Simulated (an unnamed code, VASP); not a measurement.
# CoS2 (1T CoS2 monolayer): VASP beside the unnamed code, part 2 of 2

Aim: how closely do two programs agree when they are given the same cell, functional and k mesh? The structure shown is the end of the unnamed-code relaxation below.

VASP 6.6.1 and the unnamed code.

So far: Set-up; the unnamed code: relaxation, PBE, DFT+U.

**3. VASP: single point, PBE, DFT+U**

Level of this step: PBE, DFT+U (Co d 3.5 eV), zero-moment start; plane waves and PAW (Co, S) (VASP).

The same cell, functional, mesh and smearing now go to VASP, with its own data sets.

Lines of VASP's logs that name or quote its potential files are left out.

INCAR

```
SYSTEM = CoS2
PREC = Accurate
ENCUT = 600
EDIFF = 1E-06
NELM = 200
ISMEAR = -1
SIGMA = 0.05
LREAL = .FALSE.
ALGO = Normal
GGA = PE
NBANDS = 18
ISPIN = 2
MAGMOM = 0 -0 -0
LDAU = .TRUE.
LDAUTYPE = 2
LDAUL = 2 -1
LDAUU = 3.5 0
LDAUJ = 0 0
LDAUPRINT = 1
LASPH = .TRUE.
LMAXMIX = 4
LORBIT = 11
LWAVE = .FALSE.
LCHARG = .FALSE.
ISIF = 2
GGA_COMPAT = .FALSE.
```

POSCAR

```
CoS2
1.0
    3.1634665133      0.0000000000      0.0000000000
   -1.5817332566      2.7396423646      0.0000000000
    0.0000000000      0.0000000000     15.6700000000
Co S
1 2
Direct
    0.0000000000      0.0000000000      0.5000000000
    0.3333333333      0.6666666667      0.5839366243
    0.6666666667      0.3333333333      0.4160633757
```

KPOINTS

```
Automatic mesh
0
Gamma
9 9 1
0 0 0
```

Potentials, in the order of the species: Co and S (PBE family, release 64).

Command:

```bash
$ mpirun -np 1 vasp_std
```

Numbers of over 12 decimals in the logs are rounded to 6 here.

The log of the run:

```text
[banner, memory and clock lines left out]
running    1 mpi-ranks, on    1 nodes
 distrk:  each k-point on    1 cores,    1 groups
 distr:  one band on    1 cores,    1 groups

 POSCAR found type information on POSCAR CoS
 POSCAR found :  2 types and       3 ions
 LDA part: xc-table for (Slater+PW92), standard interpolation
 POSCAR, INCAR and KPOINTS ok, starting setup
 FFT: planning ... GRIDC
 FFT: planning ... GRID_SOFT
 FFT: planning ... GRID
 WAVECAR not read
 entering main loop
       N       E                     dE             d eps       ncg     rms          rms(c)
DAV:   1     0.159284211849E+03    0.15928E+03   -0.85830E+03   864   0.103E+03
DAV:   2     0.483667163835E+01   -0.15445E+03   -0.14595E+03  1032   0.228E+02
DAV:   3    -0.136693396576E+02   -0.18506E+02   -0.17977E+02  1036   0.856E+01
DAV:   4    -0.142417077001E+02   -0.57237E+00   -0.56317E+00  1190   0.173E+01
DAV:   5    -0.142560115550E+02   -0.14304E-01   -0.14297E-01  1292   0.243E+00    0.180E+01
DAV:   6    -0.224998570480E+02   -0.82438E+01   -0.36889E+01   952   0.122E+02    0.292E+01
DAV:   7    -0.132514145926E+02    0.92484E+01   -0.14061E+01  1122   0.817E+01    0.746E+00
DAV:   8    -0.132524054960E+02   -0.99090E-03   -0.36190E+00  1318   0.327E+01    0.533E+00
DAV:   9    -0.132073347163E+02    0.45071E-01   -0.70440E-01  1090   0.130E+01    0.134E+00
DAV:  10    -0.132082632796E+02   -0.92856E-03   -0.60385E-02  1352   0.297E+00    0.816E-01
DAV:  11    -0.132184380308E+02   -0.10175E-01   -0.26864E-02  1306   0.213E+00    0.426E-01
DAV:  12    -0.132184285640E+02    0.94668E-05   -0.47018E-03   988   0.755E-01    0.150E-01
DAV:  13    -0.132185347002E+02   -0.10614E-03   -0.16619E-04  1294   0.138E-01    0.806E-02
DAV:  14    -0.132185371250E+02   -0.24248E-05   -0.10865E-04  1152   0.103E-01    0.409E-02
DAV:  15    -0.132185633322E+02   -0.26207E-04   -0.22865E-05  1052   0.605E-02    0.128E-02
DAV:  16    -0.132185889195E+02   -0.25587E-04   -0.94476E-06  1044   0.215E-02    0.147E-02
DAV:  17    -0.132186247336E+02   -0.35814E-04   -0.64024E-06  1024   0.166E-02    0.874E-03
DAV:  18    -0.132186548535E+02   -0.30120E-04   -0.45645E-06  1006   0.895E-03    0.852E-03
DAV:  19    -0.132186724645E+02   -0.17611E-04   -0.66490E-07   892   0.571E-03    0.265E-03
DAV:  20    -0.132187079796E+02   -0.35515E-04   -0.13344E-06   772   0.714E-03    0.347E-03
DAV:  21    -0.132187150461E+02   -0.70665E-05   -0.19641E-07   866   0.450E-03    0.232E-03
DAV:  22    -0.132187177548E+02   -0.27088E-05   -0.10646E-07   810   0.229E-03    0.590E-04
DAV:  23    -0.132187201897E+02   -0.24348E-05   -0.70361E-08   792   0.153E-03    0.794E-04
DAV:  24    -0.132187205198E+02   -0.33015E-06   -0.79381E-09   830   0.573E-04
   1 F= -.13218721E+02 E0= -.13210593E+02  d E =-.162552E-01  mag=     0.0000
```

OUTCAR, selected parts (step 3):

```text
ion  position               nearest neighbor table
   1  0.000  0.000  0.500-   2 2.25   3 2.25   3 2.25   2 2.25   3 2.25   2 2.25
   2  0.333  0.667  0.584-   1 2.25   1 2.25   1 2.25
   3  0.667  0.333  0.416-   1 2.25   1 2.25   1 2.25

  LATTYP: Found a hexagonal cell.
 ALAT       =     3.1634665133
 C/A-ratio  =     4.9534268607

 Subroutine GETGRP returns: Found 12 space group operations
 (whereof 12 operations were pure point group operations)

The static configuration has the point symmetry D_3d.

 Found     12 irreducible k-points:

   k-points           NKPTS =     12   k-points in BZ     NKDIM =     12   number of bands    NBANDS=     18

   dimension x,y,z NGX =    28 NGY =   28 NGZ =  126
   dimension x,y,z NGXF=    56 NGYF=   56 NGZF=  252

   ENCUT  =  600.0 eV  44.10 Ry    6.64 a.u.   6.32  6.32 31.30*2*pi/ulx,y,z

   NELECT =      21.0000    total number of electrons

 k-points in reciprocal lattice and weights: Automatic mesh
   0.00000000  0.00000000  0.00000000       0.012
   0.11111111 -0.00000000  0.00000000       0.074
   0.22222222  0.00000000  0.00000000       0.074
   0.33333333 -0.00000000  0.00000000       0.074
   0.44444444  0.00000000  0.00000000       0.074
   0.11111111  0.11111111  0.00000000       0.074
   0.22222222  0.11111111  0.00000000       0.148
   0.33333333  0.11111111  0.00000000       0.148
   0.44444444  0.11111111  0.00000000       0.074
   0.22222222  0.22222222  0.00000000       0.074
   0.33333333  0.22222222  0.00000000       0.148
   0.33333333  0.33333333  0.00000000       0.025

atom =   1  type =  1  l = 2

 onsite density matrix

spin component  1

  0.7844 -0.0000 -0.0000  0.1735  0.0000
 -0.0000  0.6325  0.0000  0.0000  0.1735
 -0.0000  0.0000  0.9282 -0.0000  0.0000
  0.1735  0.0000 -0.0000  0.6325  0.0000
  0.0000  0.1735  0.0000  0.0000  0.7844

spin component  2

 occupancies and eigenvectors

  o =  0.5190  v = -0.5152 -0.2823 -0.0000  0.7879  0.1846  0.0000  0.0000  0.0000  0.0000  0.0000      0.0000  0.0000  0.0000  0.0000  0.0000  0.0000  0.0000  0.0000  0.0000  0.0000
  o =  0.5190  v =  0.1846 -0.7879 -0.0000 -0.2823  0.5152  0.0000  0.0000  0.0000  0.0000  0.0000      0.0000  0.0000  0.0000  0.0000  0.0000  0.0000  0.0000  0.0000  0.0000  0.0000
  o =  0.5190  v =  0.0000  0.0000  0.0000  0.0000  0.0000 -0.5152 -0.2823 -0.0000  0.7879  0.1846      0.0000  0.0000  0.0000  0.0000  0.0000  0.0000  0.0000  0.0000  0.0000  0.0000
  o =  0.5190  v =  0.0000  0.0000  0.0000  0.0000  0.0000  0.1846 -0.7879 -0.0000 -0.2823  0.5152      0.0000  0.0000  0.0000  0.0000  0.0000  0.0000  0.0000  0.0000  0.0000  0.0000
  o =  0.8979  v =  0.0000  0.0000  0.0000  0.0000  0.0000  0.7879 -0.1846  0.0000  0.5152 -0.2823      0.0000  0.0000  0.0000  0.0000  0.0000  0.0000  0.0000  0.0000  0.0000  0.0000
  o =  0.8979  v =  0.0000  0.0000  0.0000  0.0000  0.0000 -0.2823 -0.5152  0.0000 -0.1846 -0.7879      0.0000  0.0000  0.0000  0.0000  0.0000  0.0000  0.0000  0.0000  0.0000  0.0000
  o =  0.8979  v =  0.7879 -0.1846  0.0000  0.5152 -0.2823  0.0000  0.0000  0.0000  0.0000  0.0000      0.0000  0.0000  0.0000  0.0000  0.0000  0.0000  0.0000  0.0000  0.0000  0.0000
  o =  0.8979  v = -0.2823 -0.5152  0.0000 -0.1846 -0.7879  0.0000  0.0000  0.0000  0.0000  0.0000      0.0000  0.0000  0.0000  0.0000  0.0000  0.0000  0.0000  0.0000  0.0000  0.0000
  o =  0.9282  v = -0.0000  0.0000  1.0000 -0.0000  0.0000  0.0000  0.0000  0.0000  0.0000  0.0000      0.0000  0.0000  0.0000  0.0000  0.0000  0.0000  0.0000  0.0000  0.0000  0.0000
  o =  0.9282  v =  0.0000  0.0000  0.0000  0.0000  0.0000 -0.0000  0.0000  1.0000 -0.0000  0.0000      0.0000  0.0000  0.0000  0.0000  0.0000  0.0000  0.0000  0.0000  0.0000  0.0000

 average (electrostatic) potential at core
       1 -89.6060       2 -93.3663       3 -93.3663

 E-fermi :  -2.0377

 spin component 1
 k-point     1 :       0.0000    0.0000    0.0000
  band No.  band energies     occupation
    ...
      5      -5.0382      1.00000
      6      -3.6773      1.00000
      7      -3.6773      1.00000
      8      -3.1330      1.00000
      9      -2.9976      1.00000
     10      -0.9836      0.00000
     11      -0.9836      0.00000
     12       1.1911      0.00000
     13       1.1911      0.00000
     14       3.5692      0.00000
    ...

 k-point     2 :       0.1111   -0.0000    0.0000
  band No.  band energies     occupation
    ...
      5      -4.9512      1.00000
      6      -3.9141      1.00000
      7      -3.8164      1.00000
      8      -3.2428      1.00000
      9      -2.6866      1.00000
     10      -1.5286      0.00004
     11      -1.0954      0.00000
     12       0.5416      0.00000
     13       1.0541      0.00000
     14       3.8228      0.00000
    ...

 k-point     3 :       0.2222    0.0000    0.0000
  band No.  band energies     occupation
    ...
      6      -4.7464      1.00000
      7      -4.0749      1.00000
      8      -3.4685      1.00000
      9      -2.5302      0.99995
     10      -2.2346      0.98086
     11      -1.5013      0.00002
     12      -0.1125      0.00000
     13       0.8704      0.00000
     14       4.5087      0.00000
     15       4.8177      0.00000
    ...

 k-point     4 :       0.3333   -0.0000    0.0000
  band No.  band energies     occupation
    ...
      7      -3.9801      1.00000
      8      -3.6656      1.00000
      9      -3.1519      1.00000
     10      -2.5423      0.99996
     11      -2.1403      0.88617
     12       0.2418      0.00000
     13       0.7999      0.00000
     14       4.6896      0.00000
     15       5.7190      0.00000
     16       5.7645      0.00000
    ...

 k-point     5 :       0.4444    0.0000    0.0000
  band No.  band energies     occupation
    ...
      7      -3.7819      1.00000
      8      -3.4812      1.00000
      9      -3.4379      1.00000
     10      -2.8486      1.00000
     11      -2.8289      1.00000
     12       0.6611      0.00000
     13       0.7840      0.00000
     14       4.3331      0.00000
     15       5.4764      0.00000
     16       6.0029      0.00000
    ...

 k-point     6 :       0.1111    0.1111    0.0000
  band No.  band energies     occupation
    ...
      5      -4.8357      1.00000
      6      -4.4092      1.00000
      7      -4.1393      1.00000
      8      -3.3948      1.00000
      9      -2.4441      0.99970
     10      -2.0306      0.46439
     11      -1.5526      0.00006
     12       0.2914      0.00000
     13       0.5460      0.00000
     14       4.3036      0.00000
    ...

  Total       -0.4756117     -0.4756117     -0.3287561     -0.0000000      0.0000000     -0.0000000
  in kB       -5.6109583     -5.6109583     -3.8784510     -0.0000000      0.0000000     -0.0000000
  external PRESSURE =      -5.0334559 kB  Pullay stress =       0.0000000 kB

  energy-cutoff  :      600.00
  volume of cell :      135.81
      direct lattice vectors                 reciprocal lattice vectors
     3.163466513  0.000000000  0.000000000     0.316108925  0.182505573  0.000000000
    -1.581733257  2.739642365  0.000000000     0.000000000  0.365011146  0.000000000
     0.000000000  0.000000000 15.670000000     0.000000000  0.000000000  0.063816209

 POSITION                                       TOTAL-FORCE (eV/Angst)
 -----------------------------------------------------------------------------------
      0.00000      0.00000      7.83500        -0.000000      0.000000      0.000000
     -0.00000      1.82643      9.15029         0.000000      0.000000     -0.119940
      1.58173      0.91321      6.51971        -0.000000     -0.000000      0.119940
 -----------------------------------------------------------------------------------
    total drift:                               -0.000000      0.000000      0.000000

  FREE ENERGIE OF THE ION-ELECTRON SYSTEM (eV)
  ---------------------------------------------------
  free  energy   TOTEN  =       -13.2187205198 eV

  energy  without entropy=      -13.2024652957  energy(sigma->0) =      -13.21059291

 total charge
# of ion       s       p       d       tot
------------------------------------------
    1        0.443   0.593   7.489   8.525
    2        1.371   2.262   0.000   3.634
    3        1.371   2.262   0.000   3.634
--------------------------------------------------
tot          3.186   5.118   7.489  15.792

 magnetization (x)
# of ion       s       p       d       tot
------------------------------------------
    1        0.000   0.000   0.000   0.000
    2        0.000   0.000   0.000   0.000
    3        0.000   0.000   0.000   0.000
--------------------------------------------------
tot          0.000   0.000   0.000   0.000

[... 6 further parts left out ...]
```

This run allows spin, but its moments start at zero, where symmetry between the spins tends to hold them, although Co can carry a moment. Its electron count is odd, so without a moment it is a metal by construction.

**4. Differences**

Known differences besides the potentials themselves: U acts on the PAW sphere in VASP and on atomic orbitals in the unnamed code, so only states and trends compare; the data sets hold 29 valence electrons in the unnamed code (on its default PAW (the set named soft_2) files) and 21 in VASP; the cutoff is 420 eV in the unnamed code and 600 eV in VASP; the unnamed code's pressure holds a Pulay correction, VASP's none. Total energies have different zeros and are not compared.

Both answers:

```csv
quantity,unnamed code,VASP,difference
pressure (GPa),0.01,-0.50,+0.51
```

Forces (eV/Å; atoms numbered as in POSCAR):

```csv
atom,"unnamed code x, y, z","VASP x, y, z"
Co1,"0.000, 0.000, 0.000","0.000, 0.000, 0.000"
S2,"0.000, 0.000, 0.000","0.000, 0.000, -0.120"
S3,"0.000, 0.000, 0.000","0.000, 0.000, 0.120"
```

The forces differ by 56 meV/Å r.m.s., where the r.m.s. force is 0.000 eV/Å in the unnamed code and 0.057 eV/Å in VASP: the atoms lie near their places of rest in the unnamed code, so a percentage would say little (all taken over all components). Where the cell holds vacuum, a pressure given here is an average over it and none of the material.

**5. Results**

| Item | Value |
| --- | --- |
| r.m.s. force difference (single point, PBE, DFT+U) | 56 meV/Å |
| difference in pressure (single point, PBE, DFT+U) | 0.51 GPa |

What this shows: The r.m.s. force difference is 56 meV/Å (single point, PBE, DFT+U). The data sets hold unlike numbers of valence electrons (29 in the unnamed code and 21 in VASP), so part of the differences may come from the potentials. What causes the difference of the single point, PBE, DFT+U pair stays open here. 2 further pairs of this series are not shown here. How closely two codes agree says nothing of how well the functional describes the real material.

[Lines on the potential files, build, host, timing and source positions are cut from VASP's logs without a mark.]

[Logs are printed without paths, hosts, clocks, repeated set-up lines and the standing remarks that a program may print on its own settings, such as how far it seeks lower states.]

[Hosts, paths, dates, database ids (printed as entryN), source tags and the programs' standing remarks are cut or masked in the printed files.]

[VASP runs that did not converge can be left out without a line of their own.]
